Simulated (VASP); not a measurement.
A convergence study with VASP on Ho (hcp): a few settings are varied, all else stays as given below, so the limit is that of these other settings. The cell's lengths are 1 % over those of the tabulated start and one atom is moved, so it is off equilibrium.

```
Ho
1.0
    1.80790    -3.13137     0.00000
    1.80790     3.13137     0.00000
    0.00000     0.00000     5.67620
Ho
2
Direct
  0.33333   0.66667   0.25000
  0.68343   0.35009   0.75000
```

The numbers are results of PBE GGA, VASP's PBE PAW potentials (set 64) (plane waves; VASP 6.6.1), not measurements. The last row used: LREAL = Auto, 600 eV cut-off, 10×10×5 Γ-centred mesh, first-order Methfessel-Paxton smearing of 0.10 eV, potentials Ho_3.

The 4f electrons are frozen in the core of the lanthanide potential, so the 4f levels and their magnetism are missing.

| setting | E (eV/atom) | pressure (GPa) | plane waves |
|---|---|---|---|
| ENCUT = 300, LREAL = .FALSE., PREC = Normal | (withheld) | -1.03 | 772 |
| ENCUT = 400, LREAL = .FALSE., PREC = Normal | (withheld) | -1.01 | 1186 |
| ENCUT = 500, LREAL = .FALSE., PREC = Normal | -4.5065 | -1.01 | 1665 |
| ENCUT = 600, LREAL = .FALSE., PREC = Normal | -4.5066 | -1.00 | 2165 |
| ENCUT = 500, LREAL = .FALSE., PREC = Accurate | -4.5065 | -1.01 | 1665 |
| ENCUT = 600, LREAL = .FALSE., PREC = Accurate | -4.5066 | -1.00 | 2165 |
| ENCUT = 300, LREAL = Auto, PREC = Normal | -4.5057 | -1.03 | 772 |
| ENCUT = 400, LREAL = Auto, PREC = Normal | -4.5064 | -1.01 | 1186 |
| ENCUT = 500, LREAL = Auto, PREC = Normal | -4.5066 | -1.01 | 1665 |
| ENCUT = 600, LREAL = Auto, PREC = Normal | -4.5069 | -1.01 | 2165 |
| ENCUT = 300, LREAL = Auto, PREC = Accurate | -4.5057 | -1.03 | 772 |
| ENCUT = 400, LREAL = Auto, PREC = Accurate | -4.5065 | -1.01 | 1186 |
| ENCUT = 500, LREAL = Auto, PREC = Accurate | -4.5066 | -1.01 | 1665 |
| ENCUT = 600, LREAL = Auto, PREC = Accurate | -4.5068 | -1.00 | 2165 |

Problem. What belongs in the gaps?

Solution. 
- ENCUT = 400, LREAL = .FALSE., PREC = Normal, E (eV/atom): -4.5062
- ENCUT = 300, LREAL = .FALSE., PREC = Normal, E (eV/atom): -4.5054

Left out are rungs that failed or repeat a setting and relaxations that didn't move; long series are thinned to 24 rows.

The crystal is elemental Ho in the hcp structure. The cell was not relaxed at this level, it is distorted from the ideal structure.
